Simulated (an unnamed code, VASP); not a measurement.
## NbGe2N4 (NbGe2N4 bilayer, AA'): VASP beside the unnamed code

One calculation is typed for both programs; each brings its own data sets. How far apart do they land? Of the first pair: The structure shown is the start of the unnamed-code relaxation below; VASP solves that cell, so the two are compared at the walk's first step.

Program: the unnamed code. Level of theory: plane waves, with VASP 6.6.1 beside it; LDA. Results are calculated unless marked as measured.

## Step 1: The structure

The cell holds 14 atoms: 8 N, 4 Ge and 2 Nb. Cell: a = 3.020 Å, b = 3.020 Å, c = 67.151 Å, α = 90.0°, β = 90.0°, γ = 120.0°. Vacuum lies along c.

As a file:

```xyz
14
Lattice="3.0200 0.0000 0.0000 -1.5100 2.6154 0.0000 0.0000 0.0000 67.1514" Properties=species:S:1:pos:R:3
N     1.5100    2.6154   24.5500
N     0.0000    1.7436   26.9778
N     0.0000    1.7436   29.5479
N     1.5100    2.6154   31.9757
N     0.0000    1.7436   35.1757
N     1.5100    2.6154   37.6034
N     1.5100    2.6154   40.1736
N     0.0000    1.7436   42.6014
Ge    0.0000    1.7436   25.1378
Ge    0.0000    1.7436   31.3879
Ge    1.5100    2.6154   35.7634
Ge    1.5100    2.6154   42.0136
Nb    1.5100    2.6154   28.2628
Nb    0.0000    1.7436   38.8885
```

## Step 2: unnamed code: relaxation, LDA

The unnamed code runs on its default PAW (the set named soft_2) files.

The two programs are compared at the cell with which this relaxation starts, whose forces are those of its first step.

Input file input.yaml:

```yaml
crystal:
  lattice:
    - [3.02, 0.0, 0.0]
    - [-1.51, 2.6153967194, 0.0]
    - [0.0, 0.0, 67.1513641405]
  atoms:
    - { symbol: "N", position: [0.0, 0.0, 0.3655919774] }
    - { symbol: Ge, position: [0.3333333333, 0.6666666667, 0.3743448021] }
    - { symbol: "N", position: [0.3333333333, 0.6666666667, 0.4017455858] }
    - { symbol: Nb, position: [0.0, 0.0, 0.4208826045], spin: 1.0 }
    - { symbol: "N", position: [0.3333333333, 0.6666666667, 0.4400196232] }
    - { symbol: Ge, position: [0.3333333333, 0.6666666667, 0.4674204068] }
    - { symbol: "N", position: [0.0, 0.0, 0.4761732316] }
    - { symbol: "N", position: [0.3333333333, 0.6666666667, 0.5238267684] }
    - { symbol: Ge, position: [0.0, 0.0, 0.5325795932] }
    - { symbol: "N", position: [0.0, 0.0, 0.5599803768] }
    - { symbol: Nb, position: [0.3333333333, 0.6666666667, 0.5791173955], spin: -1.0 }
    - { symbol: "N", position: [0.0, 0.0, 0.5982544142] }
    - { symbol: Ge, position: [0.0, 0.0, 0.6256551979] }
    - { symbol: "N", position: [0.3333333333, 0.6666666667, 0.6344080226] }
  periodic: [true, true, false]
magnetization:
  spin_polarized: true
kpoints:
  mp_grid: { grid: [12, 12, 1] }
hamiltonian:
  xc: lda
scf:
  occupations: { method: fermi_dirac, width: 0.05 }
  convergence: { dr2_threshold: 1.0e-09 }
relax:
  f_tol: 0.004
  max_steps: 90
  cell: {}
output:
  write_potential: true
  write_density: true
  volumetric_format: npy
```

Started as:

```sh
$ dft run input.yaml --threads 4 --pin off --max-ram 12288MiB --backend cpu --events-out ev --progress --plain --runs-dir out
```

Numbers of over 12 decimals in the logs are rounded to 6 here.

Output:

```text
Warning: relax.cell: scf.convergence.dr2_threshold = 1e-9 eV is looser than the 1.77918072107e-10 eV advised for a relaxation that steers and ends on the stress (1e-10 eV for each atom of the cell: 14, times the square of relax.cell.stress_2d_tol = 0.05 N/m over 28.1 Å (the atoms' height at the walk's start and 5 Å past either face), 1.782e-2 GPa, over a crystal's default 0.05). What an SCF threshold leaves in a stress goes as its square root, and in the free energy as the threshold itself, and one threshold admits the most on a small cell: [figures from the program's tests cut] Set scf.convergence.dr2_threshold to 1.77918072107e-10 eV or tighter. [rest of the remark cut]
Engine: dft, aarch64-unknown-linux-gnu
Pseudopotentials: kind: paw
Pseudopotential: N, paw, valence charge 5, recommended cutoff 420 eV (normal), N.paw
Pseudopotential: Ge, paw, valence charge 14, recommended cutoff 420 eV (normal), Ge.paw
Pseudopotential: Nb, paw, valence charge 13, recommended cutoff 420 eV (normal), Nb.paw
Functional definition: SPW92
  exchange = slater_x
  correlation = pw_c
Crystal: 14 atoms, lattice volume = 530.395 Å³
Basis set: ecut = 420 eV, 10197 PW (Γ)
Bands: 76, of which v1, the nominal top of the filled ones, is band 61 counted from 1 (60 counted from 0)
Symmetry: 6 space group operations
Space group: P3m1 (ITA 156), of the structure as read, at distance tolerance 8.1e-5 Å
Magnetic group: BNS 164.87 (UNI 1317), of the structure as read, at distance tolerance 8.1e-5 Å
k-points: 19 of 144 (time reversal used)
Non-local potential: N, projectors of the file, l = 0: 2, l = 1: 2, l = 2: 1
Non-local potential: Ge, projectors of the file, l = 0: 2, l = 1: 2, l = 2: 3, l = 3: 1
Non-local potential: Nb, projectors of the file, l = 0: 3, l = 1: 2, l = 2: 2, l = 3: 1
PAW form: soft (Blöchl's): semilocal exchange-correlation on the pseudo side does not see the compensation charge
PAW frozen core: N, regenerated for the run's functional, and the local potential with it (the file was generated under x = pbe(κ = 0.804, μ = 0.219515), c = pbe(β = 0.066725))
PAW frozen core: Ge, regenerated for the run's functional, and the local potential with it (the file was generated under x = pbe(κ = 0.804, μ = 0.219515), c = pbe(β = 0.066725))
PAW frozen core: Nb, regenerated for the run's functional, and the local potential with it (the file was generated under x = pbe(κ = 0.804, μ = 0.219515), c = pbe(β = 0.066725))
PAW one-centre angular grid: N, 110 points (default); XC on 64 Gauss nodes
PAW one-centre angular grid: Ge, 590 points (default); XC on 64 Gauss nodes
PAW one-centre angular grid: Nb, 590 points (default); XC on 64 Gauss nodes
Initial density: superposition of atomic densities (neutral atoms: chi_scale 0, normalization atom)
Starting moments: Σ|m| = 2 μB on 2 of 14 sites
Starting magnetic order: antiferromagnet; an inversion exchanges its spin sublattices: spin-degenerate at every k-point
Initial wavefunctions: pseudopotential atomic-orbital guess
Functional: x = slater, c = lda
SCF iter   1: F=—  HF=-28759.420355 eV  |F-HF|=—  |Δ(HF+E_count)|=         —  Δρ=4.82e-2 (↑4.82e-2 ↓4.82e-2)  dr2=5.82e1  dr2_m=7.48e-2  M=-0.000 μB ∫|m|=1.737 μB  β_m=0.30  ethr=3.10e-3  ⟨swp⟩=10.5  Hψ=17053  notcnv=0  defer=174
Mixer restart at iter 1: flushing history
preconditioner: auto → LDOS  [metal: Δε(μ)=0.062 eV  Ē_g=19.383 eV  σ=0.050 eV  W_gap=0.30  n_scr=44 (ndim 8)  ℏωp=17.5 eV  f_vac=0.681  D(μ)=3.77/eV (n_scr^D=24)]
spin=Collinear: LDOS preconditioning applied to the charge; magnetization (m = ρ↑ − ρ↓) channel mixes plain (no charge-response kernel on spin).
SCF iter   2: F=—  HF=-28746.952912 eV  |F-HF|=—  |Δ(HF+E_count)|=    1.25e1  Δρ=2.07e-2 (↑2.06e-2 ↓2.07e-2)  dr2=1.07e1  dr2_m=3.44e-2  M=-0.000 μB ∫|m|=1.606 μB  β_m=0.39  ethr=3.10e-3  ⟨swp⟩=4.8  Hψ=7885  notcnv=0  defer=354
SCF iter   3: F=—  HF=-28744.937586 eV  |F-HF|=—  |Δ(HF+E_count)|=    2.02e0  Δρ=7.75e-3 (↑7.75e-3 ↓7.73e-3)  dr2=8.05e-1  dr2_m=1.10e-2  M=0.000 μB ∫|m|=1.407 μB  β_m=0.54  ethr=3.10e-3  ⟨swp⟩=3.7  Hψ=5893  notcnv=0  defer=336
SCF iter   4: F=—  HF=-28744.904972 eV  |F-HF|=—  |Δ(HF+E_count)|=   3.26e-2  Δρ=2.22e-3 (↑2.22e-3 ↓2.22e-3)  dr2=7.12e-2  dr2_m=3.81e-3  M=-0.000 μB ∫|m|=1.235 μB  β_m=0.62  ethr=6.60e-4  ⟨swp⟩=3.5  Hψ=5844  notcnv=0  defer=336
[...]
SCF converged after 10 iterations
an eigenvalue changed by more than its tolerance at an iteration that met the thresholds in force, so the SCF went on 2 times, its first undamped step at iteration 6: the last check found none over its tolerance
Magnetization: 0.0000 μB (61.0000 up, 61.0000 down)
Absolute magnetization: 0.4745 μB (∫|ρ↑−ρ↓|, with the PAW one-centre terms)
Spin contamination: 0.0940 ħ² per cell (⟨S²⟩ above its minimum at these occupations)
Per-site moments (μB) at R_I (Å): [(-0.00232063, 0.760661), (-0.000962061, 0.760661), (-0.00270196, 0.765247), (-0.095149, 0.876500), (-0.00271326, 0.765089), (-0.000942727, 0.759931), (-0.00206102, 0.759931), (0.00206103, 0.759931), (0.000942732, 0.759931), (0.00271328, 0.765089), (0.095149, 0.876500), (0.00270198, 0.765247), (0.000962067, 0.760661), (0.00232063, 0.760661)]
Free energy (F): -28745.239718 eV
Harris-Foulkes:  -28745.239718 eV  (|F-HF|=3.42e-10)
Internal energy: -28745.185118 eV  (E = F + TS)
E sigma→0 (E₀):  -28745.212418 eV
Entropy (-TS):   -0.054599 eV (-3.900 meV/atom)
Fermi energy:    -6.010491 eV
--- Per-component energies (eV) ---
  E_band       = -2802.863010
  E_kinetic    = 2293.315476
  E_local      = -1757332.700984  (includes V_loc(G=0)·N_el)
  E_nonlocal   = 2327.233696
  E_hartree    = 876442.368165
  E_xc         = -1126.814780
  E_vxc        = -1296.439327  (∫ρ·V_xc dr)
  E_paw        = -14657.106804  (= ΣΔE_a)
  E_vpaw       = -1679.013992  (= ΣTr[D̂ρ^β])
  E_aug_tail   = 0.001673  (compensation charges beyond the density's cutoff)
  E_ewald      = 863299.393393
  E_core_change = 9.125046  (= ΣΔE_core)
  E_smearing   = -0.054599  (= −TS)
  E_closure    = -0.000000  (closes the sum)
  Σ components = -28745.239718   (vs F -28745.239718, Δ=0.00e0)
--- Forces (eV/Å), atoms counted from 1 ---
  atom   1  N      0.00000000    -0.00000000    -0.00013016
  atom   2  Ge     0.00000000     0.00000000     0.00026717
  atom   3  N     -0.00000000    -0.00000000     0.00033431
  atom   4  Nb     0.00000000    -0.00000000    -0.00005502
  atom   5  N      0.00000000    -0.00000000    -0.00027395
  atom   6  Ge    -0.00000000     0.00000000    -0.00027053
  atom   7  N      0.00000000    -0.00000000     0.00018081
  atom   8  N      0.00000000     0.00000000    -0.00018003
  atom   9  Ge    -0.00000000    -0.00000000     0.00027035
  atom  10  N     -0.00000000     0.00000000     0.00027055
  atom  11  Nb     0.00000000     0.00000000     0.00005632
  atom  12  N      0.00000000     0.00000000    -0.00033583
  atom  13  Ge     0.00000000    -0.00000000    -0.00026463
  atom  14  N      0.00000000     0.00000000     0.00012973
  max |Σ_I F_I| component: 8.87e-7 eV/Å
--- 2D stress c σ (N/m, compression-positive) ---
       -0.002300      -0.000000       0.000000
       -0.000000      -0.002300      -0.000000
        0.000000      -0.000000      -0.000000
  P = ½ c Tr σ = -0.0023 N/m
--- Band table (eV; the first three rows and the last of 38) ---
  k-point 0 ↑: bands = [... 57 lower, -8.0658, -7.7923, -7.1408, -5.4981, -5.2594, -3.7352, -3.7303, -3.2905, ... 11 higher]
  k-point 1 ↑: bands = [... 57 lower, -8.1679, -7.5226, -7.0846, -5.2858, -5.1219, -3.5032, -3.4616, -3.4459, ... 11 higher]
  k-point 2 ↑: bands = [... 57 lower, -8.2857, -7.4906, -7.1922, -5.4693, -5.3436, -3.4814, -3.3116, -3.0727, ... 11 higher]
  k-point 18 ↓: bands = [... 57 lower, -7.9540, -7.2965, -7.2831, -5.6600, -5.5233, -3.6326, -3.4827, -1.7387, ... 11 higher]
  the weakly bound empty levels are not read free of the cell's end (no_gap_told)
--- Relaxed structure (10 steps of the walk, 10 accepted, 2 SCFs on fresh bases) ---
  F+E_penalty+E_count = -28745.23971781 eV   max|allowed force component| = 3.358e-4 eV/Å   (the final SCF, on the basis selected at the relaxed cell)
  cell:  # Å, volume = 533.6865 Å³
    - [3.029357, 0, 0]
    - [-1.514678, 2.623500, 0]
    - [0, 0, 67.1513641405]
  atoms:
    - { symbol: N, position: [1.729093979325985e-17, -3.700743415524917e-17, 0.371658] }
    - { symbol: Ge, position: [0.333333, 0.666667, 0.380359] }
    - { symbol: N, position: [0.333333, 0.666667, 0.407986] }
    - { symbol: Nb, position: [1.445791145379783e-17, -3.700743415524921e-17, 0.425955] }
    - { symbol: N, position: [0.333333, 0.666667, 0.443924] }
    - { symbol: Ge, position: [0.333333, 0.666667, 0.471545] }
    - { symbol: N, position: [1.1372644089106758e-17, -3.7007434155249195e-17, 0.480163] }
    - { symbol: N, position: [0.333333, 0.666667, 0.519837] }
    - { symbol: Ge, position: [-1.1756705834357257e-17, -3.700743415524868e-17, 0.528455] }
    - { symbol: N, position: [-1.1130135158784005e-17, -3.7007434155248653e-17, 0.556076] }
    - { symbol: Nb, position: [0.333333, 0.666667, 0.574045] }
    - { symbol: N, position: [-1.7787579664416466e-17, -3.7007434155248635e-17, 0.592014] }
    - { symbol: Ge, position: [-1.714472837231699e-17, -3.70074341552487e-17, 0.619641] }
    - { symbol: N, position: [0.333333, 0.666667, 0.628342] }
```

Wall time 15 min (4 threads of Arm Neoverse V1, shared host); peak memory 1.9 GiB.

In the SCF lines HF is the Harris–Foulkes energy and dr2 the Hartree energy of the density residual, in eV; the loop may stop once dr2 is under the threshold and the program's other checks hold. Hψ counts applications of the Hamiltonian.

[end of part 1 of 3]

[Lines on the potential files, build, host, timing and source positions are cut from VASP's logs without a mark.]

[Logs are printed without paths, hosts, clocks, repeated set-up lines and the standing remarks that a program may print on its own settings, such as how far it seeks lower states.]

[Hosts, paths, dates, database ids (printed as entryN), source tags and the programs' standing remarks are cut or masked in the printed files.]

[VASP runs that did not converge can be left out without a line of their own.]
